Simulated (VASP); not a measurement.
These are PBE GGA with D3 dispersion (Becke-Johnson damping), VASP's PBE PAW potentials (set 64) (plane waves; VASP) values and carry that method's errors.

Input for VASP

INCAR:
```
ALGO=Normal
EDIFF=1E-7
ENCUT=520
GGA=PE
ISIF=2
ISMEAR=1
IVDW=12
LASPH=T
LCHARG=F
LMAXMIX=4
LREAL=F
LWAVE=F
NELM=100
PREC=Accurate
SIGMA=0.1
SYSTEM=Mg2Sn
```

### POSCAR
```
Mg2Sn
1
    0.0000000000     3.3198438810     3.3198438810
    3.3198438810     0.0000000000     3.3198438810
    3.3198438810     3.3198438810     0.0000000000
Mg Sn
2 1
Direct
  0.2500000000   0.2500000000   0.2500000000
  0.7500000000   0.7500000000   0.7500000000
  1.0000000000   1.0000000000   1.0000000000
```

File KPOINTS:
```
Regular mesh
0
Gamma
8 8 8
```

POTCAR, in this order: Mg Sn_d (PBE.64 set). Program: vasp_std.

Output

File OSZICAR:
```
       N       E                     dE             d eps       ncg     rms          rms(c)
DAV:   1     0.912517448408E+02    0.91252E+02   -0.88959E+03   759   0.149E+03
DAV:   2    -0.946881426903E+00   -0.92199E+02   -0.90426E+02   769   0.320E+02
DAV:   3    -0.748298575975E+01   -0.65361E+01   -0.63727E+01   954   0.831E+01
DAV:   4    -0.764975670531E+01   -0.16677E+00   -0.16671E+00   879   0.143E+01
DAV:   5    -0.765607548457E+01   -0.63188E-02   -0.63184E-02  1062   0.259E+00    0.337E+00
DAV:   6    -0.743030663933E+01    0.22577E+00   -0.24100E-01   904   0.220E+00    0.192E+00
DAV:   7    -0.736607809695E+01    0.64229E-01   -0.21469E-01   914   0.322E+00    0.461E-01
DAV:   8    -0.736740765778E+01   -0.13296E-02   -0.13937E-02   894   0.160E+00    0.167E-01
DAV:   9    -0.736763377639E+01   -0.22612E-03   -0.10281E-03   924   0.441E-01    0.306E-02
DAV:  10    -0.736763483759E+01   -0.10612E-05   -0.79538E-05   867   0.613E-02    0.119E-02
DAV:  11    -0.736764511195E+01   -0.10274E-04   -0.33257E-05   817   0.517E-02    0.787E-03
DAV:  12    -0.736764516414E+01   -0.52192E-07   -0.67916E-07   939   0.108E-02
   1 F= -.83063093E+01 E0= -.83065111E+01  d E =0.605603E-03
```

### OUTCAR
```
------------------------ aborting loop because EDIFF is reached ----------------------------------------
 Edisp (eV)   -0.93866
  FORCE on cell =-STRESS in cart. coord.  units (eV):
  Direction    XX          YY          ZZ          XY          YZ          ZX
  --------------------------------------------------------------------------------------
  Total       0.66489     0.66489     0.66489     0.00000     0.00000    -0.00000
  in kB      14.55719    14.55719    14.55719     0.00000     0.00000    -0.00000
  external pressure =       14.56 kB  Pullay stress =        0.00 kB
  volume of cell :       73.18
      direct lattice vectors                 reciprocal lattice vectors
     0.000000000  3.319843881  3.319843881    -0.150609492  0.150609492  0.150609492
     3.319843881  0.000000000  3.319843881     0.150609492 -0.150609492  0.150609492
     3.319843881  3.319843881  0.000000000     0.150609492  0.150609492 -0.150609492
  FREE ENERGIE OF THE ION-ELECTRON SYSTEM (eV)
  ---------------------------------------------------
  free  energy   TOTEN  =        -8.3063092713 eV

  energy  without entropy=       -8.3069148745  energy(sigma->0) =       -8.30651114
```
(Selected blocks of OUTCAR.)

The compound is Mg2Sn in the antifluorite structure. This cell is one point of a volume scan, at 0.97 of the reference volume.
